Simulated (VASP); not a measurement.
# Cr2B (C2/m) in VASP: relaxation of cell and atoms with PBE

Aim: the relaxation of cell and atoms of Cr2B with PBE.

Program: VASP 6.6.1. These are calculated values, not measurements. Logs are shortened: lines on timing, memory, paths and dates and some standing lists are left out, and cuts for length are marked.

## 1. The cell of the first run

The structure is monoclinic, space group C2/m (No. 12). The conventional cell has a = 5.388 Å, b = 3.913 Å, c = 3.120 Å, α = 90.00°, β = 111.79°, γ = 90.00°. Within 2.9 Å of Cr (site symmetry m) lie 4 B at 2.04 to 2.27 Å and 6 Cr at 2.29 to 2.90 Å. B (site symmetry 2/m) has 8 Cr at 2.04 to 2.27 Å within 2.7 Å.

## 2. Relaxation of cell and atoms, PBE

File INCAR:

```
PREC     = Accurate       # precision mode
ENCUT    = 500            # plane-wave cutoff, eV
EDIFF    = 1E-7           # SCF threshold, eV
ISMEAR   = 0              # smearing method
SIGMA    = 0.1            # smearing width, eV
LREAL    = False          # projectors in reciprocal space
LASPH    = True           # aspherical terms in the spheres
NELM     = 120            # most SCF steps
ALGO     = Normal         # electronic algorithm
ISIF     = 3              # what is computed and relaxed
LWAVE    = False          # write WAVECAR
LCHARG   = False          # write CHGCAR
GGA      = PE             # functional
IBRION   = 2              # ionic algorithm
NSW      = 100            # ionic steps
EDIFFG   = -0.01          # ionic threshold
GGA_COMPAT= False        
NELMIN   = 4
```

File KPOINTS:

```
regular mesh
0
Gamma
  16 16 16
```

File POSCAR:

```
Cr2B
1.0
    2.6942036160     -1.9567007548      0.0000000000
    2.6942036160      1.9567007548      0.0000000000
   -1.1579467542      0.0000000000      2.8972631286
Cr B
2 1
Direct
    0.2882590786      0.2882590786      0.7245118913
    0.7117409214      0.7117409214      0.2754881087
    0.0000000000      0.0000000000      0.0000000000
```

Potentials or basis: VASP PAW PBE potentials, release 64 (Cr_pv, B).

Run with:

```bash
$ cat potpaw_PBE.64/Cr_pv/POTCAR potpaw_PBE.64/B/POTCAR > POTCAR
$ mpirun -np 1 vasp_std > vasp.out
```

OUTCAR:

```text
PREC = Accurate
   ENCUT = 500
   EDIFF = 1E-7
   ISMEAR = 0
   LREAL = False
   LASPH = True
   NELM = 120
   ISIF = 3
   GGA = PE
   IBRION = 2
   NSW = 100
   EDIFFG = -0.01
   NELMIN = 4

 ion  position               nearest neighbor table
   1  0.288  0.288  0.725-   3 2.04   3 2.22   3 2.27   3 2.27   2 2.29   2 2.35   2 2.35   2 2.73
                             2 2.73   2 2.90   2 3.09
   2  0.712  0.712  0.275-   3 2.04   3 2.22   3 2.27   3 2.27   1 2.29   1 2.35   1 2.35   1 2.73
                             1 2.73   1 2.90   1 3.09
   3  0.000  0.000  0.000-   1 2.04   2 2.04   1 2.22   2 2.22   2 2.27   2 2.27   1 2.27   1 2.27

  LATTYP: Found a base centered monoclinic cell.
 ALAT       =     5.3884072320
 B/A-ratio  =     0.7262631314
 C/A-ratio  =     0.5790379055
 COS(beta)  =    -0.3711258323

  Lattice vectors:

 A1 = (   2.6942036160,  -1.9567007548,   0.0000000000)
 A2 = (   2.6942036160,   1.9567007548,   0.0000000000)
 A3 = (  -1.1579467542,   0.0000000000,   2.8972631286)

Analysis of symmetry for initial positions (statically):
=====================================================================
 Subroutine PRICEL returns:
 Original cell was already a primitive cell.

 Routine SETGRP: Setting up the symmetry group for a
 base centered monoclinic supercell.

 Subroutine GETGRP returns: Found  4 space group operations
 (whereof  4 operations were pure point group operations)
 out of a pool of  4 trial point group operations.

The static configuration has the point symmetry C_2h.

Analysis of symmetry for dynamics (positions and initial velocities):
=====================================================================
 Subroutine PRICEL returns:
 Original cell was already a primitive cell.

 Routine SETGRP: Setting up the symmetry group for a
 base centered monoclinic supercell.

 Subroutine GETGRP returns: Found  4 space group operations
 (whereof  4 operations were pure point group operations)
 out of a pool of  4 trial point group operations.

The dynamic configuration has the point symmetry C_2h.

 Subroutine INISYM returns: Found  4 space group operations
 (whereof  4 operations are pure point group operations),
 and found     1 'primitive' translations

----------------------------------------------------------------------------------------

                                     Primitive cell
[... 96 lines left out ...]
   NSW    =    100    number of steps for IOM
   IBRION =      2    ionic relax: 0-MD 1-quasi-New 2-CG
   NFREE  =      1    steps in history (QN), initial steepest desc. (CG)
   ISIF   =      3    stress and relaxation
   ISYM   =      2    0-nonsym 1-usesym 2-fastsym
   POTIM  = 0.5000    time-step for ionic-motion
   TEBEG  =    0.0;   TEEND  =   0.0 temperature during run
   PSTRESS=    0.0 pullay stress
   NELECT =      27.0000    total number of electrons
   NUPDOWN=      -1.0000    fix difference up-down
   EMIN   =  10.00;   EMAX   =-10.00  energy-range for DOS
   EFERMI =   0.00;   METHOD = LEGACY
   ISMEAR =     0;   SIGMA  =   0.10  broadening in eV -4-tet -1-fermi 0-gaus
   EFERMI_NEDOS =   21; number of points for ismear=-14 and -15
   IALGO  =     38    algorithm
   IMIX   =      4    mixing-type and parameters
     AMIX     =   0.40;   BMIX     =  1.00
     AMIX_MAG =   1.60;   BMIX_MAG =  1.00
  volume/ion in A,a.u.               =      10.18        68.71
  Fermi-wavevector in a.u.,A,eV,Ry     =   1.571105  2.968958 33.584218  2.468370
  Thomas-Fermi vector in A             =   2.672739
   LORBIT       =      0    0 simple, 1 ext, 2 COOP (PROOUT), +10 PAW based schemes
   GGA     = PE    functional components
   LHFCALC =     F    Hartree Fock is set to
   AEXX    =    0.0000 exact exchange contribution
   IVDW    =     0    specifies the selected vdW correction
   LEPSILON=     F    determine dielectric tensor
   LRPA    =     F    only Hartree local field effects (RPA)
 conjugate gradient relaxation of ions
 non-spin polarized calculation
 Gauss-broadening in eV      SIGMA  =   0.10
  energy-cutoff  :      500.00
  volume of cell :       30.55
 maximum number of plane-waves:       792
   NGX = 13   NGY = 13   NGZ = 11

--------------------------------------- Ionic step        1  -------------------------------------------

 number of electron      26.9999994 magnetization

 Free energy of the ion-electron system (eV)
  ---------------------------------------------------
  ext. energy  EPLUGINS =         0.00000000
  ---------------------------------------------------
  free energy    TOTEN  =       -25.56817799 eV

  energy without entropy =      -25.55500199  energy(sigma->0) =      -25.56158999

------------------------ aborting loop because EDIFF is reached ----------------------------------------

  FORCE on cell =-STRESS in cart. coord.  units (eV):
  Direction    XX          YY          ZZ          XY          YZ          ZX
  --------------------------------------------------------------------------------------
  -------------------------------------------------------------------------------------
  Total       -0.0211980     -0.0456637     -0.1228924      0.0000000      0.0000000     -0.0074670
  in kB       -1.1118139     -2.3950199     -6.4455921      0.0000000      0.0000000     -0.3916349
  external PRESSURE =      -3.3174753 kB  Pullay stress =       0.0000000 kB
[... 209 lines left out ...]
--------------------------------------- Ionic step        7  -------------------------------------------

 number of electron      26.9999994 magnetization

 Free energy of the ion-electron system (eV)
  ---------------------------------------------------
  ext. energy  EPLUGINS =         0.00000000
  ---------------------------------------------------
  free energy    TOTEN  =       -25.56860514 eV

  energy without entropy =      -25.55585469  energy(sigma->0) =      -25.56222991

 E-fermi :   9.7541     XC(G=0): -13.1510

 val. band max:        9.7526132802   @ k =   0.5000  -0.0000   0.0000
 cond. band min:       9.7542719246   @ k =  -0.0625   0.3125   0.4375
 fundamental gap:      0.0016586445
 Fermi energy:         9.7541338002

 k-point     1 :       0.0000    0.0000    0.0000
  band No.  band energies     occupation
      1     -33.5918      2.00000
      2     -33.5608      2.00000
      3     -33.3173      2.00000
      4     -33.2160      2.00000
      5     -32.9265      2.00000
      6     -32.9007      2.00000
[... 457 lines left out ...]
      4     -33.2178      2.00000
      5     -32.9475      2.00000
      6     -32.8977      2.00000
[... 9 lines left out ...]
     16      11.5537      0.00000
     17      11.5709      0.00000

 [... further k-points ...]
[... 5 lines left out ...]
  --------------------------------------------------------------------------------------
  -------------------------------------------------------------------------------------
  Total       -0.0240451     -0.0246692     -0.0277757      0.0000000      0.0000000     -0.0088984
  in kB       -1.2619621     -1.2947140     -1.4577529      0.0000000      0.0000000     -0.4670172
  external PRESSURE =      -1.3381430 kB  Pullay stress =       0.0000000 kB
[... 18 lines left out ...]
  FREE ENERGIE OF THE ION-ELECTRON SYSTEM (eV)
  ---------------------------------------------------
  free  energy   TOTEN  =       -25.5686051355 eV

  energy  without entropy=      -25.5558546913  energy(sigma->0) =      -25.56222991

 reached required accuracy - stopping structural energy minimisation
```

OSZICAR:

```text
N       E                     dE             d eps       ncg     rms          rms(c)
DAV:   1     0.264909575960E+03    0.26491E+03   -0.16062E+04 37348   0.184E+03
[... 57 lines left out ...]
       N       E                     dE             d eps       ncg     rms          rms(c)
DAV:   1    -0.255690096998E+02   -0.41497E-03   -0.17204E-02 37529   0.223E+00    0.173E-01
DAV:   2    -0.255686796029E+02    0.33010E-03   -0.36825E-03 41133   0.758E-01    0.594E-02
DAV:   3    -0.255686199013E+02    0.59702E-04   -0.26625E-04 46021   0.166E-01    0.304E-02
DAV:   4    -0.255686053139E+02    0.14587E-04   -0.65636E-05 51667   0.664E-02    0.922E-03
DAV:   5    -0.255686050390E+02    0.27493E-06   -0.35264E-06 47406   0.262E-02    0.523E-03
DAV:   6    -0.255686051355E+02   -0.96485E-07   -0.50915E-07 42657   0.868E-03
   7 F= -.25568605E+02 E0= -.25562230E+02  d E =-.104754E-04
```

CONTCAR:

```text
Cr2B
   1.00000000000000
     2.7036907675645407   -1.9590895030796502    0.0020239730445653
     2.7036907675645407    1.9590895030796502    0.0020239730445653
    -1.1598629174978010    0.0000000000000000    2.8808404954931803
  Cr              B
     2     1
Direct
     0.2887006774948547    0.2887006774948547    0.7263523939095379
     0.7112993225051453    0.7112993225051453    0.2736476060904622
     1.0000000000000000    1.0000000000000000    1.0000000000000000

  0.00000000E+00  0.00000000E+00  0.00000000E+00
  0.00000000E+00  0.00000000E+00  0.00000000E+00
  0.00000000E+00  0.00000000E+00  0.00000000E+00
```

Run time: 40 min. Hardware: 1 thread of Intel Xeon 8259CL, shared host; peak memory 0.6 GiB.

What came out:

```
Free energy                           : -25.5686 eV
Relaxed volume                        : 10.18 Å³/atom
Relaxed cell                          : a = 3.339 Å, b = 3.339 Å, c = 3.106 Å, α = 107.57°, β = 107.57°, γ = 71.85°
Space group after relaxing (to 0.1 Å) : C2/m (No. 12)
Energy gained by relaxing             : 0.1 meV/atom
Ionic steps                           : 7
Pressure after relaxing               : -0.1 GPa
Band gap on the k mesh                : zero (an odd number of electrons rules out a gap without spin polarisation)
```

Forces on the atoms (eV/Å):
```
Cr   0.003  0.000  0.001
Cr  -0.003  0.000 -0.001
B    0.000  0.000  0.000
```

The path:
```csv
step,energy change (eV),largest force (eV/Å),pressure (GPa),volume (Å³)
1,0.0000,0.0238,-0.33,30.55
2,-0.0001,0.0161,0.43,30.45
3,-0.0001,0.0183,0.22,30.48
4,-0.0003,0.0110,0.18,30.49
5,-0.0004,0.0055,0.08,30.50
6,-0.0004,0.0081,0.06,30.50
7,-0.0004,0.0027,-0.13,30.53
```

Final structure:
```
Cr B
1.0
     2.70369   -1.95909    0.00202
     2.70369    1.95909    0.00202
    -1.15986    0.00000    2.88084
Cr B
2 1
Direct
  0.28870 0.28870 0.72635
  0.71130 0.71130 0.27365
  0.00000 0.00000 0.00000
```

Caveat: the run has no spin polarisation.
